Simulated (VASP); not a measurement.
# Zr2Sb3Pd (P-4m2) in VASP: single point with r2SCAN

Aim: the single point of Zr2Sb3Pd with r2SCAN.

All numbers are computed with VASP 6.6.1; they aren't measurements. Logs are shortened: lines on timing, memory, paths and dates and some standing lists are left out, and cuts for length are marked.

**1. The cell of the first run**

The structure is tetragonal, space group P-4m2 (No. 115). Conventional cell: a = 3.981 Å, b = 3.981 Å, c = 8.787 Å, α = 90.00°, β = 90.00°, γ = 90.00°. Within 3.7 Å of Pd (site symmetry -4m2) lie 4 Sb at 2.82 Å and 4 Zr at 3.05 Å. Within 4.0 Å of Zr (site symmetry 2mm) lie 7 Sb at 3.01 to 3.10 Å and 2 Pd at 3.05 Å and 4 Zr at 3.98 Å. Within 3.7 Å of Sb (site symmetry -4m2) lie 4 Pd at 2.82 Å and 4 Zr at 3.05 Å. Sb (site symmetry 2mm) has 5 Zr at 3.01 to 3.10 Å and 10 Sb at 3.48 to 3.98 Å and 2 Pd at 3.91 Å within 4.0 Å.

**2. Single point, r2SCAN**

File POSCAR:

```
Zr2Sb3Pd
1.0
    3.9813440000      0.0000000000      0.0000000000
    0.0000000000      3.9813440000      0.0000000000
    0.0000000000      0.0000000000      8.7874700000
Pd Zr Sb
1 2 3
Direct
    0.0000000000      0.0000000000      0.0000000000
    0.0000000000      0.5000000000      0.7365000000
    0.5000000000      0.0000000000      0.2635000000
    0.5000000000      0.5000000000      0.0000000000
    0.0000000000      0.5000000000      0.3835000000
    0.5000000000      0.0000000000      0.6165000000
```

File INCAR.step1:

```
SYSTEM = Zr2Sb3Pd
  ALGO = Normal
  EDIFF = 1E-4
  ENCUT = 520
  GGA = PE
  ISMEAR = -1
  LASPH = .TRUE.
  LCHARG = .FALSE.
  LREAL = .FALSE.
  LWAVE = .TRUE.
  NBANDS = 34
  NELM = 60
  PREC = Accurate
  SIGMA = 0.1
```

File INCAR.step2:

```
SYSTEM = Zr2Sb3Pd
  ALGO = Normal
  EDIFF = 1E-7
  ENCUT = 520
  ISIF = 2
  ISMEAR = -1
  ISTART = 1
  LASPH = .TRUE.
  LCHARG = .FALSE.
  LMIXTAU = .TRUE.
  LREAL = .FALSE.
  LWAVE = .FALSE.
  METAGGA = R2SCAN
  NBANDS = 34
  NELM = 60
  PREC = Accurate
  SIGMA = 0.1
```

File KPOINTS:

```
k-points
0
G
  9 9 4
  0 0 0
```

Potentials or basis: VASP PAW PBE potentials, release 64 (Pd, Zr_sv, Sb).

Started as:

```sh
$ cat potpaw_PBE.64/Pd/POTCAR potpaw_PBE.64/Zr_sv/POTCAR potpaw_PBE.64/Sb/POTCAR > POTCAR
$ cp INCAR.step1 INCAR
$ mpirun -np 1 vasp_std > vasp.out
$ cp INCAR.step2 INCAR
$ mpirun -np 1 vasp_std > vasp.out
```

OUTCAR:

```text
SYSTEM = Zr2Sb3Pd
   EDIFF = 1E-7
   ENCUT = 520
   ISIF = 2
   ISMEAR = -1
   ISTART = 1
   LASPH = .TRUE.
   LREAL = .FALSE.
   METAGGA = R2SCAN
   NELM = 60
   PREC = Accurate

 ion  position               nearest neighbor table
   1  0.000  0.000  0.000-   4 2.82   4 2.82   4 2.82   4 2.82   3 3.05   3 3.05   2 3.05   2 3.05

   2  0.000  0.500  0.736-   6 3.01   6 3.01   6 3.01   6 3.01   4 3.05   4 3.05   1 3.05   1 3.05
                             5 3.10
   3  0.500  0.000  0.264-   5 3.01   5 3.01   5 3.01   5 3.01   4 3.05   1 3.05   1 3.05   4 3.05
                             6 3.10
   4  0.500  0.500  0.000-   1 2.82   1 2.82   1 2.82   1 2.82   3 3.05   3 3.05   2 3.05   2 3.05

   5  0.000  0.500  0.383-   3 3.01   3 3.01   3 3.01   3 3.01   2 3.10   6 3.48   6 3.48   6 3.48
                             6 3.48
   6  0.500  0.000  0.617-   2 3.01   2 3.01   2 3.01   2 3.01   3 3.10   5 3.48   5 3.48   5 3.48
                             5 3.48

  LATTYP: Found a simple tetragonal cell.
 ALAT       =     3.9813440000
 C/A-ratio  =     2.2071617022

  Lattice vectors:

 A1 = (   3.9813440000,   0.0000000000,   0.0000000000)
 A2 = (   0.0000000000,   3.9813440000,   0.0000000000)
 A3 = (   0.0000000000,   0.0000000000,   8.7874700000)

Analysis of symmetry for initial positions (statically):
=====================================================================
 Subroutine PRICEL returns:
 Original cell was already a primitive cell.

 Routine SETGRP: Setting up the symmetry group for a
 simple tetragonal supercell.

 Subroutine GETGRP returns: Found  8 space group operations
 (whereof  8 operations were pure point group operations)
 out of a pool of 16 trial point group operations.

The static configuration has the point symmetry D_2d.

Analysis of symmetry for dynamics (positions and initial velocities):
=====================================================================
 Subroutine PRICEL returns:
 Original cell was already a primitive cell.

 Routine SETGRP: Setting up the symmetry group for a
 simple tetragonal supercell.

 Subroutine GETGRP returns: Found  8 space group operations
 (whereof  8 operations were pure point group operations)
 out of a pool of 16 trial point group operations.

The dynamic configuration has the point symmetry D_2d.

 Subroutine INISYM returns: Found  8 space group operations
 (whereof  8 operations are pure point group operations),
 and found     1 'primitive' translations

----------------------------------------------------------------------------------------

                                     Primitive cell

  volume of cell :     139.2911

  direct lattice vectors                    reciprocal lattice vectors
     3.981344000  0.000000000  0.000000000     0.251171464  0.000000000  0.000000000
     0.000000000  3.981344000  0.000000000     0.000000000  0.251171464  0.000000000
     0.000000000  0.000000000  8.787470000     0.000000000  0.000000000  0.113798397

  length of vectors
     3.981344000  3.981344000  8.787470000     0.251171464  0.251171464  0.113798397

  position of ions in fractional coordinates (direct lattice)
     0.000000000  0.000000000  0.000000000
     0.000000000  0.500000000  0.736500000
     0.500000000  0.000000000  0.263500000
     0.500000000  0.500000000  0.000000000
     0.000000000  0.500000000  0.383500000
     0.500000000  0.000000000  0.616500000

  ion indices of the primitive-cell ions
   primitive index   ion index
                 1           1
                 2           2
                 3           3
                 4           4
                 5           5
                 6           6

----------------------------------------------------------------------------------------

 KPOINTS: k-points

Automatic generation of k-mesh.
 Grid dimensions read from file:
 generate k-points for:    9    9    4

 Generating k-lattice:

  Cartesian coordinates                     Fractional coordinates (reciprocal lattice)
     0.027907940  0.000000000  0.000000000     0.111111111  0.000000000  0.000000000
     0.000000000  0.027907940  0.000000000     0.000000000  0.111111111  0.000000000
     0.000000000  0.000000000  0.028449599     0.000000000  0.000000000  0.250000000

  Length of vectors
     0.027907940  0.027907940  0.028449599

  Shift w.r.t. Gamma in fractional coordinates (k-lattice)
     0.000000000  0.000000000  0.000000000

 Subroutine IBZKPT returns following result:
 ===========================================

 Found     45 irreducible k-points:

 Following reciprocal coordinates:
            Coordinates               Weight
  0.000000  0.000000  0.000000      1.000000
  0.111111  0.000000  0.000000      4.000000
  0.222222  0.000000  0.000000      4.000000
  0.333333  0.000000  0.000000      4.000000
  0.444444  0.000000  0.000000      4.000000
  0.111111  0.111111  0.000000      4.000000
[... 16 lines left out ...]
  0.333333  0.111111  0.250000     16.000000
  0.444444  0.111111  0.250000     16.000000
 [... further k-points ...]
   k-points           NKPTS =     45   k-points in BZ     NKDIM =     45   number of bands    NBANDS=     34
   number of dos      NEDOS =    301   number of ions     NIONS =      6
   total plane-waves  NPLWV =  63000
   dimension x,y,z NGX =    30 NGY =   30 NGZ =   70
   dimension x,y,z NGXF=    60 NGYF=   60 NGZF=  140
   ions per type =               1   2   3
   NGX,Y,Z   is equivalent  to a cutoff of  12.53, 12.53, 13.24 a.u.
   NGXF,Y,Z  is equivalent  to a cutoff of  25.05, 25.05, 26.49 a.u.
 SYSTEM =  Zr2Sb3Pd
   PREC   = accura    normal or accurate (medium, high low for compatibility)
   ISTART =      1    job   : 0-new  1-cont  2-samecut
   ICHARG =      0    charge: 1-file 2-atom 10-const
   ISPIN  =      1    spin polarized calculation?
   LNONCOLLINEAR =      F non collinear calculations
   LSORBIT =      F    spin-orbit coupling
   LASPH  =      T    aspherical Exc in radial PAW
   ENCUT  =  520.0 eV  38.22 Ry    6.18 a.u.   7.40  7.40 16.34*2*pi/ulx,y,z
   NELM   =     60;   NELMIN=  2; NELMDL=  0     # of ELM steps
   EDIFF  = 0.1E-06   stopping-criterion for ELM
   LREAL  =      F    real-space projection
   EDIFFG = 0.1E-05   stopping-criterion for IOM
   NSW    =      0    number of steps for IOM
   IBRION =     -1    ionic relax: 0-MD 1-quasi-New 2-CG
   NFREE  =      0    steps in history (QN), initial steepest desc. (CG)
   ISIF   =      2    stress and relaxation
   ISYM   =      2    0-nonsym 1-usesym 2-fastsym
   POTIM  = 0.5000    time-step for ionic-motion
   TEBEG  =    0.0;   TEEND  =   0.0 temperature during run
   PSTRESS=    0.0 pullay stress
   NELECT =      49.0000    total number of electrons
   NUPDOWN=      -1.0000    fix difference up-down
   EMIN   =  10.00;   EMAX   =-10.00  energy-range for DOS
   EFERMI =   0.00;   METHOD = LEGACY
   ISMEAR =    -1;   SIGMA  =   0.10  broadening in eV -4-tet -1-fermi 0-gaus
   EFERMI_NEDOS =   21; number of points for ismear=-14 and -15
   IALGO  =     38    algorithm
   IMIX   =      4    mixing-type and parameters
     AMIX     =   0.40;   BMIX     =  1.00
     AMIX_MAG =   1.60;   BMIX_MAG =  1.00
  volume/ion in A,a.u.               =      23.22       156.66
  Fermi-wavevector in a.u.,A,eV,Ry     =   1.155666  2.183893 18.171458  1.335565
  Thomas-Fermi vector in A             =   2.292293
   LORBIT       =      0    0 simple, 1 ext, 2 COOP (PROOUT), +10 PAW based schemes
   METAGGA = R2SCAN    functional components
   LHFCALC =     F    Hartree Fock is set to
   AEXX    =    0.0000 exact exchange contribution
   IVDW    =     0    specifies the selected vdW correction
   LEPSILON=     F    determine dielectric tensor
   LRPA    =     F    only Hartree local field effects (RPA)
 non-spin polarized calculation
  energy-cutoff  :      520.00
  volume of cell :      139.29
 maximum number of plane-waves:      3793
 NGX is ok and might be reduce to    30
   NGX = 15   NGY = 15   NGZ = 33

 number of electron      48.9999995 magnetization

 Free energy of the ion-electron system (eV)
  ---------------------------------------------------
  ext. energy  EPLUGINS =         0.00000000
  ---------------------------------------------------
  free energy    TOTEN  =      -149.58082355 eV

  energy without entropy =     -149.48059017  energy(sigma->0) =     -149.53070686

 E-fermi :   8.7157     XC(G=0): -11.5138

 val. band max:        8.6961905925   @ k =   0.4444   0.3333   0.0000
 cond. band min:       8.7379056756   @ k =   0.3333   0.0000   0.5000
 fundamental gap:      0.0417150830
 Fermi energy:         8.7156685320

 k-point     1 :       0.0000    0.0000    0.0000
  band No.  band energies     occupation
      1     -42.2495      2.00000
      2     -42.2490      2.00000
      3     -19.6429      2.00000
      4     -19.6234      2.00000
      5     -19.5573      2.00000
      6     -19.5573      2.00000
[... 26 lines left out ...]
     33      11.7341      0.00000
     34      13.2356      0.00000

 k-point     2 :       0.1111    0.0000    0.0000
  band No.  band energies     occupation
      1     -42.2491      2.00000
      2     -42.2486      2.00000
      3     -19.6413      2.00000
      4     -19.6229      2.00000
      5     -19.5657      2.00000
      6     -19.5562      2.00000
[... 26 lines left out ...]
     33      12.2013      0.00000
     34      13.2734      0.00000

 k-point     3 :       0.2222    0.0000    0.0000
  band No.  band energies     occupation
      1     -42.2481      2.00000
      2     -42.2477      2.00000
      3     -19.6372      2.00000
      4     -19.6221      2.00000
      5     -19.5871      2.00000
      6     -19.5534      2.00000
[... 26 lines left out ...]
     33      13.1021      0.00000
     34      13.3789      0.00000
[... 704 lines left out ...]
 k-point    23 :       0.3333    0.1111    0.2500
  band No.  band energies     occupation
      1     -42.2465      2.00000
      2     -42.2463      2.00000
      3     -19.6298      2.00000
      4     -19.6224      2.00000
      5     -19.6091      2.00000
      6     -19.5708      2.00000
[... 26 lines left out ...]
     33      13.0012      0.00000
     34      13.1919      0.00000

 k-point    24 :       0.4444    0.1111    0.2500
  band No.  band energies     occupation
      1     -42.2458      2.00000
      2     -42.2456      2.00000
      3     -19.6286      2.00000
      4     -19.6251      2.00000
      5     -19.6196      2.00000
      6     -19.5873      2.00000
[... 26 lines left out ...]
     33      12.6909      0.00000
     34      13.5138      0.00000

 [... further k-points ...]

------------------------ aborting loop because EDIFF is reached ----------------------------------------

  FORCE on cell =-STRESS in cart. coord.  units (eV):
  Direction    XX          YY          ZZ          XY          YZ          ZX
  --------------------------------------------------------------------------------------
  -------------------------------------------------------------------------------------
  Total       -2.5387739     -2.5387739     -2.5118616      0.0000000      0.0000000      0.0000000
  in kB      -29.2019159    -29.2019159    -28.8923608      0.0000000      0.0000000      0.0000000
  external PRESSURE =     -29.0987309 kB  Pullay stress =       0.0000000 kB

 VOLUME and BASIS-vectors are now :
 -----------------------------------------------------------------------------
  energy-cutoff  :      520.00
  volume of cell :      139.29
      direct lattice vectors                 reciprocal lattice vectors
     3.981344000  0.000000000  0.000000000     0.251171464  0.000000000  0.000000000
     0.000000000  3.981344000  0.000000000     0.000000000  0.251171464  0.000000000
     0.000000000  0.000000000  8.787470000     0.000000000  0.000000000  0.113798397

 POSITION                                       TOTAL-FORCE (eV/Angst)
 -----------------------------------------------------------------------------------
      0.00000      0.00000      0.00000        -0.000000      0.000000      0.000000
      0.00000      1.99067      6.47197         0.000000     -0.000000      0.104167
      1.99067      0.00000      2.31550        -0.000000      0.000000     -0.104167
      1.99067      1.99067      0.00000        -0.000000      0.000000      0.000000
      0.00000      1.99067      3.36999        -0.000000      0.000000     -0.215802
      1.99067      0.00000      5.41748        -0.000000      0.000000      0.215802
 -----------------------------------------------------------------------------------
    total drift:                                0.000000      0.000000      0.000000

  FREE ENERGIE OF THE ION-ELECTRON SYSTEM (eV)
  ---------------------------------------------------
  free  energy   TOTEN  =      -149.5808235463 eV

  energy  without entropy=     -149.4805901656  energy(sigma->0) =     -149.53070686
```

Run time: 8.8 min. Hardware: 1 thread of Intel Xeon Platinum 8559C (Emerald Rapids), shared host; peak memory 0.4 GiB.

What came out:

- Free energy: -149.5808 eV
- Pressure: -2.9 GPa
- Largest force: 0.216 eV/Å
- Band gap on the k mesh: zero (an odd number of electrons rules out a gap without spin polarisation)

Forces in eV/Å, atoms in the order of the input:
```
Pd   0.000  0.000  0.000
Zr   0.000  0.000  0.104
Zr   0.000  0.000 -0.104
Sb   0.000  0.000  0.000
Sb   0.000  0.000 -0.216
Sb   0.000  0.000  0.216
```

Caveat: the PAW data sets were made with another functional, which shifts forces and pressure a little; spin-orbit coupling is left out, which moves the levels of the heavy elements.

The gap in the log of VASP goes by the Fermi energy; the results here count the filled bands.